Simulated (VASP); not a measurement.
Level of theory: PBEsol GGA, VASP's PBE PAW potentials (set 64) (plane waves; VASP 6.6.1).

Gaps are without spin-orbit coupling.

| Item | Result |
|---|---|
| volume per atom | 17.54 Å³/atom |
| band gap (over mesh and band path) | 2.81 eV |
| smallest direct gap (over mesh and band path) | 3.36 eV |

### Question
Which relaxed crystal gives these values?
(A) ZnHgS2, R3m (160)
(B) C, Fd-3m (227)
(C) Li2Se, Fm-3m (225)
(D) CdTe, F-43m (216)

### Answer
C, Li2Se, Fm-3m (225)
